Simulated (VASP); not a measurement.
# Sr4Ta2O (P1) in VASP: single point with PBE

Aim: the single point of Sr4Ta2O with PBE.

Everything below comes from runs of VASP 6.6.1. Logs are shortened: lines on timing, memory, paths and dates and some standing lists are left out, and cuts for length are marked.

## Step 1: The cell of the first run

The typed cell holds 7 atoms: a = 3.672 Å, b = 3.670 Å, c = 16.693 Å, α = 90.02°, β = 89.94°, γ = 89.92°.

## Step 2: Single point, PBE

INCAR

```
SYSTEM = Sr4Ta2O
PREC = Accurate
ENCUT = 520
EDIFF = 1E-6
ISMEAR = 0
SIGMA = 0.2
LREAL = .FALSE.
LASPH = .TRUE.
NELM = 80
ALGO = Fast
ISIF = 2
LWAVE = .FALSE.
LCHARG = .FALSE.
GGA = PE
NBANDS = 43
```

KPOINTS

```
regular mesh
0
G
  6 6 2
  0 0 0
```

POSCAR

```
Sr4Ta2O
1.0
    3.6715114612      0.0025916971      0.0018467536
    0.0025566850      3.6695101752     -0.0005852183
    0.0099400458     -0.0030044582     16.6934293166
Sr Ta O
4 2 1
Direct
    0.4992546815      0.5001667047      0.9723044702
    0.0004749625      0.0000056004      0.2087196156
    0.0005662492     -0.0002039163      0.6232208041
    0.5003219125      0.5000456016      0.4107682173
   -0.0001144210     -0.0000323497      0.8281236149
    0.5001555356      0.4998878178      0.7645805151
   -0.0006589205      0.0001305417      0.9472827632
```

Potentials or basis: VASP PAW PBE potentials, release 64 (Sr_sv, Ta_pv, O).

Launch:

```sh
cat potpaw_PBE.64/Sr_sv/POTCAR potpaw_PBE.64/Ta_pv/POTCAR potpaw_PBE.64/O/POTCAR > POTCAR
mpirun -np 1 vasp_std > vasp.out
```

OUTCAR:

```text
SYSTEM = Sr4Ta2O
   PREC = Accurate
   ENCUT = 520
   EDIFF = 1E-6
   ISMEAR = 0
   LREAL = .FALSE.
   LASPH = .TRUE.
   NELM = 80
   ISIF = 2
   GGA = PE

 ion  position               nearest neighbor table
   1  0.499  0.500  0.972-   7 2.63   7 2.63   7 2.63   7 2.63   6 3.47   5 3.54   5 3.54   5 3.54
                             5 3.54   2 4.72   2 4.72   2 4.73   2 4.73
   2  0.000  0.000  0.209-   4 4.25   4 4.26   4 4.26   4 4.26   1 4.72   1 4.72   1 4.73   1 4.73

   3  0.001  1.000  0.623-   5 3.42   6 3.51   6 3.51   6 3.51   6 3.51   4 4.39   4 4.39   4 4.40
                             4 4.40
   4  0.500  0.500  0.411-   2 4.25   2 4.26   2 4.26   2 4.26   3 4.39   3 4.39   3 4.40   3 4.40

   5  1.000  1.000  0.828-   7 1.99   6 2.80   6 2.80   6 2.81   6 2.81   3 3.42   1 3.54   1 3.54
                             1 3.54   1 3.54
   6  0.500  0.500  0.765-   5 2.80   5 2.80   5 2.81   5 2.81   1 3.47   3 3.51   3 3.51   3 3.51
                             3 3.51
   7  0.999  0.000  0.947-   5 1.99   1 2.63   1 2.63   1 2.63   1 2.63

  LATTYP: Found a triclinic cell.
 ALAT       =     5.1872464940
 B/A-ratio  =     0.7074102063
 C/A-ratio  =     3.2958438092
 COS(alpha) =     0.0000298508
 COS(beta)  =     0.1527823206
 COS(gamma) =     0.7064174868

  Lattice vectors:

 A1 = (  -3.6689547762,   3.6669184781,  -0.0024319719)
 A2 = (   0.0025566850,   3.6695101752,  -0.0005852183)
 A3 = (  -3.6814515070,   0.0004127611, -16.6952760702)

Analysis of symmetry for initial positions (statically):
=====================================================================
 Subroutine PRICEL returns:
 Original cell was already a primitive cell.

 Routine SETGRP: Setting up the symmetry group for a
 triclinic supercell.

 Subroutine GETGRP returns: Found  1 space group operations
 (whereof  1 operations were pure point group operations)
 out of a pool of  2 trial point group operations.

The static configuration has the point symmetry C_1 .

Analysis of symmetry for dynamics (positions and initial velocities):
=====================================================================
 Subroutine PRICEL returns:
 Original cell was already a primitive cell.

 Routine SETGRP: Setting up the symmetry group for a
 triclinic supercell.

 Subroutine GETGRP returns: Found  1 space group operations
 (whereof  1 operations were pure point group operations)
 out of a pool of  2 trial point group operations.

The dynamic configuration has the point symmetry C_1 .

 Subroutine INISYM returns: Found  1 space group operations
 (whereof  1 operations are pure point group operations),
 and found     1 'primitive' translations

[... 111 lines left out ...]
   ISYM   =      2    0-nonsym 1-usesym 2-fastsym
   POTIM  = 0.5000    time-step for ionic-motion
   TEBEG  =    0.0;   TEEND  =   0.0 temperature during run
   PSTRESS=    0.0 pullay stress
   NELECT =      68.0000    total number of electrons
   NUPDOWN=      -1.0000    fix difference up-down
   EMIN   =  10.00;   EMAX   =-10.00  energy-range for DOS
   EFERMI =   0.00;   METHOD = LEGACY
   ISMEAR =     0;   SIGMA  =   0.20  broadening in eV -4-tet -1-fermi 0-gaus
   EFERMI_NEDOS =   21; number of points for ismear=-14 and -15
   IALGO  =     68    algorithm
   IMIX   =      4    mixing-type and parameters
     AMIX     =   0.40;   BMIX     =  1.00
     AMIX_MAG =   1.60;   BMIX_MAG =  1.00
  volume/ion in A,a.u.               =      32.13       216.82
  Fermi-wavevector in a.u.,A,eV,Ry     =   1.098783  2.076398 16.426627  1.207323
  Thomas-Fermi vector in A             =   2.235166
   LORBIT       =      0    0 simple, 1 ext, 2 COOP (PROOUT), +10 PAW based schemes
   GGA     = PE    functional components
   LHFCALC =     F    Hartree Fock is set to
   AEXX    =    0.0000 exact exchange contribution
   IVDW    =     0    specifies the selected vdW correction
   LEPSILON=     F    determine dielectric tensor
   LRPA    =     F    only Hartree local field effects (RPA)
 non-spin polarized calculation
 RMM-DIIS sequential band-by-band and
 Gauss-broadening in eV      SIGMA  =   0.20
  energy-cutoff  :      520.00
  volume of cell :      224.90
 maximum number of plane-waves:      6140
   NGX = 13   NGY = 13   NGZ = 63

 number of electron      68.0000002 magnetization

 Free energy of the ion-electron system (eV)
  ---------------------------------------------------
  ext. energy  EPLUGINS =         0.00000000
  ---------------------------------------------------
  free energy    TOTEN  =       -38.36643201 eV

  energy without entropy =      -38.25368360  energy(sigma->0) =      -38.31005781

 E-fermi :   2.6651     XC(G=0):  -8.7876

 val. band max:        2.6443825560   @ k =   0.1667   0.3333   0.5000
 cond. band min:       2.6688792153   @ k =   0.1667   0.1667  -0.0000
 fundamental gap:      0.0244966593
 Fermi energy:         2.6650530540

 k-point     1 :       0.0000    0.0000    0.0000
  band No.  band energies     occupation
      1     -33.7089      2.00000
      2     -33.6327      2.00000
      3     -32.8241      2.00000
      4     -32.8023      2.00000
      5     -31.7433      2.00000
      6     -31.6250      2.00000
[... 1093 lines left out ...]
     42       4.5685      0.00000
     43       5.4943      0.00000

 [... further k-points ...]

------------------------ aborting loop because EDIFF is reached ----------------------------------------

  FORCE on cell =-STRESS in cart. coord.  units (eV):
  Direction    XX          YY          ZZ          XY          YZ          ZX
  --------------------------------------------------------------------------------------
  -------------------------------------------------------------------------------------
  Total        0.1118667      0.1562572      0.1843502     -0.0332380      0.0051457     -0.0152655
  in kB        0.7969172      1.1131467      1.3132762     -0.2367809      0.0366572     -0.1087485
  external PRESSURE =       1.0744467 kB  Pullay stress =       0.0000000 kB

 VOLUME and BASIS-vectors are now :
 -----------------------------------------------------------------------------
  energy-cutoff  :      520.00
  volume of cell :      224.90
      direct lattice vectors                 reciprocal lattice vectors
     3.671511461  0.002591697  0.001846754     0.272367607 -0.000189795 -0.000162215
     0.002556685  3.669510175 -0.000585218    -0.000192392  0.272516078  0.000049162
     0.009940046 -0.003004458 16.693429317    -0.000030138  0.000009575  0.059903829

 POSITION                                       TOTAL-FORCE (eV/Angst)
 -----------------------------------------------------------------------------------
      1.84396      1.83374     16.23173         0.000151     -0.000025      0.023551
      0.00382     -0.00061      3.48425         0.000019     -0.000100      0.001010
      0.01083      3.66689     10.40311        -0.000005      0.000015     -0.009174
      1.84230      1.83498      6.85776        -0.000068     -0.000093      0.000817
      3.68188      3.66949     13.82548        -0.000118      0.000056     -0.081553
      1.84520      1.83334     12.76410         0.000043      0.000044      0.000549
      3.67851      0.00022     15.81524        -0.000022      0.000102      0.064801
 -----------------------------------------------------------------------------------
    total drift:                               -0.000009     -0.000052     -0.001697

  FREE ENERGIE OF THE ION-ELECTRON SYSTEM (eV)
  ---------------------------------------------------
  free  energy   TOTEN  =       -38.3664320097 eV

  energy  without entropy=      -38.2536836041  energy(sigma->0) =      -38.31005781
```

stdout:

```text
POSCAR found type information on POSCAR SrTaO
 POSCAR found :  3 types and       7 ions
 scaLAPACK will be used
 LDA part: xc-table for (Slater+PW92), standard interpolation
 POSCAR, INCAR and KPOINTS ok, starting setup
 FFT: planning ... GRIDC
 FFT: planning ... GRID_SOFT
 FFT: planning ... GRID
 WAVECAR not read
 entering main loop
WARNING in EDDRMM: call to ZHEGV failed, returncode =   8  4     24
WARNING in EDDRMM: call to ZHEGV failed, returncode =   6  3     28
WARNING in EDDRMM: call to ZHEGV failed, returncode =   6  3     25
WARNING in EDDRMM: call to ZHEGV failed, returncode =   6  3     27
WARNING in EDDRMM: call to ZHEGV failed, returncode =   8  4     37
```

It took 22 min on 1 thread of Oxide Virtual Turin-like, shared host; peak memory 0.49 GiB.

What came out:

| Item | Value |
| --- | --- |
| Free energy | -38.3664 eV |
| Pressure | 0.1 GPa |
| Largest force | 0.082 eV/Å |
| Band gap on the k mesh | zero (bands 34 and 35 overlap by 0.35 eV) |

Forces in eV/Å, atoms in the order of the input:
```
Sr   0.000  0.000  0.024
Sr   0.000  0.000  0.001
Sr   0.000  0.000 -0.009
Sr   0.000  0.000  0.001
Ta   0.000  0.000 -0.082
Ta   0.000  0.000  0.001
O    0.000  0.000  0.065
```

Caveat: spin-orbit coupling is left out, which moves the levels of the heavy elements.

The gap in the log of VASP goes by the Fermi energy; the results here count the filled bands.